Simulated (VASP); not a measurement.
# A slab model of 1T-CrO2 monolayer

Aim: model 1T-CrO2 monolayer by a slab and find how far its highest filled level lies below the vacuum.

Program: VASP 6.6.1. Level of theory: PBE with D3(BJ), spin-polarised from a ferromagnetic start (one magnetic atom a cell); plane waves and PAW (O, Cr). Results are calculated unless marked as measured.

## 1. The starting structure

The cell holds 3 atoms: 2 O and 1 Cr. Its edges and angles: a = 2.784 Å, b = 2.784 Å, c = 20.141 Å, α = 90.0°, β = 90.0°, γ = 120.0°. Vacuum lies along c.

Coordinates:

```
O Cr
1.0
     2.78375    0.00000    0.00000
    -1.39188    2.41080    0.00000
     0.00000    0.00000   20.14072
O Cr
2 1
Direct
  0.66667 0.33333 0.44686
  0.33333 0.66667 0.55314
  0.00000 0.00000 0.50000
```

## 2. Relaxing the slab

The sheet's cell relaxes in its plane with the atoms, while the vacuum is kept.

Input file INCAR:

```
SYSTEM = CrO2
PREC = Normal
ENCUT = 520
EDIFF = 1E-05
NELM = 120
ISMEAR = -1
SIGMA = 0.05
LREAL = .FALSE.
ALGO = Fast
GGA = PE
IVDW = 12
NBANDS = 18
ISPIN = 2
MAGMOM = 0 0 3
LASPH = .TRUE.
LMAXMIX = 4
LORBIT = 11
LWAVE = .FALSE.
LCHARG = .FALSE.
KPAR = 2
IBRION = 2
NSW = 40
ISIF = 3
EDIFFG = -0.02
POTIM = 0.4
IDIPOL = 3
LDIPOL = .TRUE.
DIPOL = 0.5 0.5 0.5
LATTICE_CONSTRAINTS = .TRUE. .TRUE. .FALSE.
```

Input file POSCAR:

```
CrO2
1.0
    2.7837530000      0.0000000000      0.0000000000
   -1.3918765000      2.4108008159      0.0000000000
    0.0000000000      0.0000000000     20.1407170870
O Cr
2 1
Direct
    0.6666666667      0.3333333333      0.4468559864
    0.3333333333      0.6666666667      0.5531440136
    0.0000000000      0.0000000000      0.5000000000
```

Input file KPOINTS:

```
Automatic mesh
0
Gamma
12 12 1
0 0 0
```

Potentials, in the order of the species: O and Cr (PBE family, release 64).

Launch:

```console
$ mpirun -np 2 vasp_std
```

Output:

```text
[banner, memory and clock lines left out]
running    2 mpi-ranks, on    1 nodes
 distrk:  each k-point on    1 cores,    2 groups
 distr:  one band on    1 cores,    1 groups

 POSCAR found type information on POSCAR O Cr
 POSCAR found :  2 types and       3 ions
 LDA part: xc-table for (Slater+PW92), standard interpolation
 POSCAR, INCAR and KPOINTS ok, starting setup
 FFT: planning ... GRIDC
 FFT: planning ... GRID_SOFT
 FFT: planning ... GRID
 WAVECAR not read
 entering main loop
       N       E                     dE             d eps       ncg     rms          rms(c)
DAV:   1     0.189560046218E+03    0.18956E+03   -0.66178E+03  1368   0.779E+02
DAV:   2     0.403249680115E+01   -0.18553E+03   -0.16442E+03  1660   0.210E+02
DAV:   3    -0.307005928608E+02   -0.34733E+02   -0.33564E+02  1804   0.112E+02
DAV:   4    -0.319467513961E+02   -0.12462E+01   -0.12402E+01  1752   0.258E+01
DAV:   5    -0.319744692607E+02   -0.27718E-01   -0.27708E-01  1646   0.364E+00    0.297E+01
RMM:   6    -0.300916432254E+02    0.18828E+01   -0.33373E+01  1377   0.587E+01    0.403E+01
RMM:   7    -0.242008588814E+02    0.58908E+01   -0.81862E+00  1406   0.209E+01    0.129E+01
RMM:   8    -0.229716170843E+02    0.12292E+01   -0.99511E-01  1384   0.858E+00    0.359E+00
RMM:   9    -0.233204630097E+02   -0.34885E+00   -0.38140E-01  1391   0.384E+00    0.230E+00
RMM:  10    -0.236281188144E+02   -0.30766E+00   -0.90303E-02  1418   0.219E+00    0.129E+00
RMM:  11    -0.238682947535E+02   -0.24018E+00   -0.49783E-02  1424   0.158E+00    0.745E-01
RMM:  12    -0.240306817473E+02   -0.16239E+00   -0.46067E-02  1399   0.131E+00    0.484E-01
RMM:  13    -0.241211159670E+02   -0.90434E-01   -0.20016E-02  1395   0.795E-01    0.375E-01
RMM:  14    -0.242083530333E+02   -0.87237E-01   -0.15003E-02  1409   0.583E-01    0.261E-01
RMM:  15    -0.242945659081E+02   -0.86213E-01   -0.14748E-02  1419   0.551E-01    0.136E-01
RMM:  16    -0.243703365980E+02   -0.75771E-01   -0.86524E-03  1415   0.402E-01    0.645E-02
RMM:  17    -0.243725686697E+02   -0.22321E-02   -0.12267E-03  1458   0.176E-01    0.370E-02
RMM:  18    -0.243727311526E+02   -0.16248E-03   -0.10061E-04  1279   0.715E-02    0.212E-02
RMM:  19    -0.243731229527E+02   -0.39180E-03   -0.87645E-05  1237   0.532E-02    0.122E-02
RMM:  20    -0.243733058761E+02   -0.18292E-03   -0.32982E-05  1101   0.299E-02    0.647E-03
RMM:  21    -0.243734245055E+02   -0.11863E-03   -0.17522E-05  1025   0.205E-02    0.659E-03
RMM:  22    -0.243734752530E+02   -0.50747E-04   -0.67812E-06   965   0.170E-02    0.491E-03
RMM:  23    -0.243735359349E+02   -0.60682E-04   -0.12236E-05   991   0.169E-02    0.396E-03
RMM:  24    -0.243735443109E+02   -0.83760E-05   -0.19498E-06   906   0.118E-02
   1 F= -.24707752E+02 E0= -.24699858E+02  d E =-.247078E+02  mag=     2.0001
 curvature:   0.00 expect dE= 0.000E+00 dE for cont linesearch  0.000E+00
 trial: gam= 0.00000 g(F)=  0.102E+00 g(S)=  0.439E-01 ort = 0.000E+00 (trialstep = 0.100E+01)
 search vector abs. value=  0.146E+00
 bond charge predicted
       N       E                     dE             d eps       ncg     rms          rms(c)
DAV:   1    -0.246056223637E+02   -0.23209E+00   -0.23778E+01  1400   0.356E+01    0.295E+00
RMM:   2    -0.245786857821E+02    0.26937E-01   -0.55872E-01  1372   0.632E+00    0.267E+00
RMM:   3    -0.245086259689E+02    0.70060E-01   -0.13166E-01  1434   0.409E+00    0.177E+00
RMM:   4    -0.245004007529E+02    0.82252E-02   -0.45872E-02  1449   0.170E+00    0.730E-01
RMM:   5    -0.244981726099E+02    0.22281E-02   -0.21845E-02  1486   0.109E+00    0.170E-01
RMM:   6    -0.244980321899E+02    0.14042E-03   -0.16303E-03  1458   0.329E-01    0.889E-02
RMM:   7    -0.244981385941E+02   -0.10640E-03   -0.46387E-04  1409   0.165E-01    0.435E-02
RMM:   8    -0.244982177252E+02   -0.79131E-04   -0.78558E-05  1351   0.760E-02    0.172E-02
RMM:   9    -0.244982463555E+02   -0.28630E-04   -0.27564E-05  1104   0.444E-02    0.997E-03
RMM:  10    -0.244982566862E+02   -0.10331E-04   -0.44883E-06   922   0.225E-02    0.651E-03
RMM:  11    -0.244982740489E+02   -0.17363E-04   -0.18122E-06   901   0.114E-02    0.475E-03
RMM:  12    -0.244982851674E+02   -0.11119E-04   -0.49587E-07   885   0.706E-03    0.301E-03
RMM:  13    -0.244982900013E+02   -0.48339E-05   -0.90731E-08   619   0.370E-03
   2 F= -.24822729E+02 E0= -.24814903E+02  d E =-.114977E+00  mag=     2.0000
[...]
3 F= -.24880126E+02 E0= -.24872964E+02  d E =-.172374E+00  mag=     2.0000
[...]
4 F= -.24878032E+02 E0= -.24871201E+02  d E =0.209358E-02  mag=     2.0000
 trial-energy change:    0.002094  1 .order    0.002429   -0.014509    0.019368
 step:   0.5631(harm=  0.5445)  dis= 0.00650  next Energy=   -24.883368 (dE=-0.324E-02)
 bond charge predicted
       N       E                     dE             d eps       ncg     rms          rms(c)
DAV:   1    -0.245731230073E+02   -0.12439E-01   -0.10024E+00  1402   0.741E+00    0.943E-01
RMM:   2    -0.245726745150E+02    0.44849E-03   -0.29706E-02  1377   0.144E+00    0.804E-01
RMM:   3    -0.245700431993E+02    0.26313E-02   -0.69542E-03  1432   0.909E-01    0.482E-01
RMM:   4    -0.245691972056E+02    0.84599E-03   -0.20512E-03  1437   0.351E-01    0.155E-01
RMM:   5    -0.245691706881E+02    0.26517E-04   -0.95951E-04  1491   0.243E-01    0.840E-02
RMM:   6    -0.245691295009E+02    0.41187E-04   -0.95587E-05  1367   0.788E-02    0.380E-02
RMM:   7    -0.245691427956E+02   -0.13295E-04   -0.52308E-05  1192   0.576E-02    0.149E-02
RMM:   8    -0.245691506723E+02   -0.78766E-05   -0.99601E-06   895   0.261E-02
   5 F= -.24883397E+02 E0= -.24876382E+02  d E =-.327125E-02  mag=     2.0000
 curvature:  -0.29 expect dE=-0.770E-05 dE for cont linesearch -0.205E-06
 trial: gam= 0.02142 g(F)=  0.736E-05 g(S)=  0.191E-04 ort =-0.928E-04 (trialstep = 0.113E+01)
 search vector abs. value=  0.281E-04
 reached required accuracy - stopping structural energy minimisation
```

Wall time 75 s (2 MPI ranks of Intel Xeon 6975P-C (Granite Rapids), shared host); peak memory 0.48 GiB.

The logs omit lines about the potential files and the build; timing stands in the text.

OUTCAR, selected parts (step 2):

```text
ion  position               nearest neighbor table
   1  0.667  0.333  0.447-   3 1.93   3 1.93   3 1.93
   2  0.333  0.667  0.553-   3 1.93   3 1.93   3 1.93
   3  0.000  0.000  0.500-   1 1.93   2 1.93   1 1.93   2 1.93   1 1.93   2 1.93

  LATTYP: Found a hexagonal cell.
 ALAT       =     2.7837530000
 C/A-ratio  =     7.2350948834

 Subroutine GETGRP returns: Found 12 space group operations
 (whereof 12 operations were pure point group operations)

The static configuration has the point symmetry D_3d.

 Found     19 irreducible k-points:

   k-points           NKPTS =     19   k-points in BZ     NKDIM =     19   number of bands    NBANDS=     18

   dimension x,y,z NGX =    16 NGY =   16 NGZ =  112
   dimension x,y,z NGXF=    32 NGYF=   32 NGZF=  224

   ENCUT  =  520.0 eV  38.22 Ry    6.18 a.u.   5.18  5.18 37.45*2*pi/ulx,y,z

   NELECT =      18.0000    total number of electrons

 k-points in reciprocal lattice and weights: Automatic mesh
   0.00000000  0.00000000  0.00000000       0.007
   0.08333333  0.00000000  0.00000000       0.042
   0.16666667 -0.00000000  0.00000000       0.042
   0.25000000 -0.00000000  0.00000000       0.042
   0.33333333 -0.00000000  0.00000000       0.042
   0.41666667  0.00000000  0.00000000       0.042
   0.50000000 -0.00000000  0.00000000       0.021
   0.08333333  0.08333333  0.00000000       0.042
   0.16666667  0.08333333  0.00000000       0.083
[...]
0.33333333  0.25000000  0.00000000       0.083
   0.33333333  0.33333333  0.00000000       0.014

 Edisp (eV)   -0.31734

 dipolmoment           0.000000      0.000000     -0.000000 electrons x Angstroem

 average (electrostatic) potential at core
       1 -80.2318       2 -80.2318       3 -54.4580

 E-fermi :  -4.9341

 spin component 1
 k-point     1 :       0.0000    0.0000    0.0000
  band No.  band energies     occupation
    ...
      6      -6.9018      1.00000
      7      -6.4569      1.00000
      8      -6.4568      1.00000
      9      -6.2495      1.00000
     10      -6.2495      1.00000
     11      -4.2459      0.00000
     12      -1.3034      0.00000
     13      -1.3033      0.00000
     14       1.4250      0.00000
     15       1.9242      0.00000
    ...

 k-point     2 :       0.0833    0.0000    0.0000
  band No.  band energies     occupation
    ...
      6      -7.1760      1.00000
      7      -6.9594      1.00000
      8      -6.7279      1.00000
      9      -5.8621      1.00000
     10      -5.7752      1.00000
     11      -4.2457      0.00000
     12      -1.5281      0.00000
     13      -1.3547      0.00000
     14       1.6382      0.00000
     15       2.0921      0.00000
    ...

 k-point     3 :       0.1667   -0.0000    0.0000
  band No.  band energies     occupation
    ...
      6      -8.1419      1.00000
      7      -7.4867      1.00000
      8      -6.4643      1.00000
      9      -5.5953      1.00000
     10      -5.3454      0.99973
     11      -4.2979      0.00000
     12      -2.0044      0.00000
     13      -1.4672      0.00000
     14       2.2209      0.00000
     15       2.5712      0.00000
    ...

 k-point     4 :       0.2500   -0.0000    0.0000
  band No.  band energies     occupation
    ...
      6      -8.9835      1.00000
      7      -7.8580      1.00000
      8      -6.3960      1.00000
      9      -5.4284      0.99995
     10      -5.1497      0.98675
     11      -4.4788      0.00011
     12      -2.3278      0.00000
     13      -1.5480      0.00000
     14       3.0825      0.00000
     15       3.3347      0.00000
    ...

 k-point     5 :       0.3333   -0.0000    0.0000
  band No.  band energies     occupation
    ...
      6      -8.9979      1.00000
      7      -7.9804      1.00000
      8      -6.6758      1.00000
      9      -5.3851      0.99988
     10      -5.2140      0.99631
     11      -4.7622      0.03113
     12      -2.2775      0.00000
     13      -1.5421      0.00000
     14       4.1616      0.00000
     15       4.3815      0.00000
    ...

 k-point     6 :       0.4167    0.0000    0.0000
  band No.  band energies     occupation
    ...
      7      -7.8794      1.00000
      8      -7.0266      1.00000
      9      -5.5392      0.99999
     10      -5.4170      0.99994
     11      -4.9575      0.61470
     12      -2.0581      0.00000
     13      -1.4893      0.00000
     14       5.3520      0.00000
     15       5.7172      0.00000
     16       6.3505      0.00000
    ...

 Edisp (eV)   -0.31425

  Total       0.02725     0.02725    -0.07450     0.00000     0.00000    -0.00000
  in kB       0.30089     0.30089    -0.82256     0.00000     0.00000    -0.00000
  external pressure =       -0.07 kB  Pullay stress =        0.00 kB

  energy-cutoff  :      520.00
  volume of cell :      145.12
      direct lattice vectors                 reciprocal lattice vectors
     2.884397848  0.000000000  0.000000000     0.346692812  0.200163188  0.000000000
    -1.442198924  2.497961811  0.000000000    -0.000000000  0.400326376  0.000000000
     0.000000000  0.000000000 20.140717087     0.000000000  0.000000000  0.049650665

 POSITION                                       TOTAL-FORCE (eV/Angst)
 -----------------------------------------------------------------------------------
      1.44220      0.83265      9.11120        -0.000000      0.000000      0.009768
     -0.00000      1.66531     11.02952         0.000000     -0.000000     -0.009768
      0.00000      0.00000     10.07036         0.000000      0.000000      0.000000
 -----------------------------------------------------------------------------------
    total drift:                                0.000000     -0.000000     -0.000000

  FREE ENERGIE OF THE ION-ELECTRON SYSTEM (eV)
  ---------------------------------------------------
  free  energy   TOTEN  =       -24.8833969937 eV

  energy  without entropy=      -24.8693676643  energy(sigma->0) =      -24.87638233

 reached required accuracy - stopping structural energy minimisation

 vacuum level on the upper side and lower side of the slab         2.000         2.000

 total charge
# of ion       s       p       d       tot
------------------------------------------
    1        1.584   3.412   0.000   4.996
    2        1.584   3.412   0.000   4.996
    3        0.478   0.870   4.318   5.666
--------------------------------------------------
tot          3.646   7.695   4.318  15.659

 magnetization (x)
# of ion       s       p       d       tot
------------------------------------------
    1        0.000  -0.063   0.000  -0.063
    2        0.000  -0.063   0.000  -0.063
    3        0.025   0.020   2.038   2.083
--------------------------------------------------
tot          0.026  -0.106   2.038   1.958

[... 6 further parts left out ...]
```

CONTCAR:

```
CrO2
   1.00000000000000
     2.8843978481148911    0.0000000000000000    0.0000000000000000
    -1.4421989240574455    2.4979618111317019    0.0000000000000000
     0.0000000000000000    0.0000000000000000   20.1407170869999987
  O               Cr
     2     1
Direct
     0.6666666667000030    0.3333333332999970    0.4523770329441364
     0.3333333332999970    0.6666666667000030    0.5476229670558636
     0.0000000000000000    0.0000000000000000    0.5000000000000000
```

The cell holds one magnetic atom, so no antiferromagnetic order fits into it. The data set Cr keeps the semicore shell frozen, which is cheaper and a little less accurate. The run keeps the 12 symmetry operations of its start, so it cannot find a distortion of lower symmetry.

The steps of the relaxation:

```tsv
step	energy less that of the first step (eV)	largest force (eV/Å)	pressure (GPa)	volume (Å³)
1	0.0000	1.1515	0.04	135.17
2	-0.1150	0.7534	-0.22	139.74
3	-0.1724	0.2193	-0.57	146.07
4	-0.1703	0.2656	0.75	143.92
5	-0.1756	0.0098	-0.01	145.12
```

```tsv
cell as run	before	after	change
a (Å)	2.784	2.884	+3.6 %
b (Å)	2.784	2.884	+3.6 %
```

The atoms that moved most (Å, along periodic axes as changes of fractional coordinates times the final cell, across vacuum about the mean position):

```tsv
atom	dx	dy	dz	length
O1	0.000	0.000	0.111	0.111
O2	0.000	0.000	-0.111	0.111
```

Final coordinates:

```xyz
3
Lattice="2.8844 0.0000 0.0000 -1.4422 2.4980 0.0000 0.0000 0.0000 20.1407" Properties=species:S:1:pos:R:3
O     1.4422    0.8327    9.1112
O     0.0000    1.6653   11.0295
Cr    0.0000    0.0000   10.0704
```

This step gave:

* electronic steps: 68
* electrons: 18
* free energy (TOTEN): -24.88 eV
* energy at zero smearing: -24.88 eV
* Fermi energy: -4.934 eV
* moment of the cell, from the last line of the log: 2 μB
* metallic: yes
* dipole moment: 0, 0, 0 e·Å

Spin moment in the PAW sphere by atom:

```tsv
atom	spin moment in the PAW sphere (μB)
O1	-0.06
O2	-0.06
Cr3	2.08
```

The run ended after 5 ionic steps, 0.176 eV below its first step, once forces and stress met EDIFFG = -0.02.

(Part 1 of 3 ends here.)

[Lines on the potential files, build, host, timing and source positions are cut from VASP's logs without a mark.]

[Logs are printed without paths, hosts, clocks, repeated set-up lines and the standing remarks that a program may print on its own settings, such as how far it seeks lower states.]

[Hosts, paths, dates, database ids (printed as entryN), source tags and the programs' standing remarks are cut or masked in the printed files.]

[Runs that stopped without an error message from VASP are left out.]

[In band tables of VASP the shares of atoms and orbitals are scaled to a sum of 1 inside the atoms' spheres.]
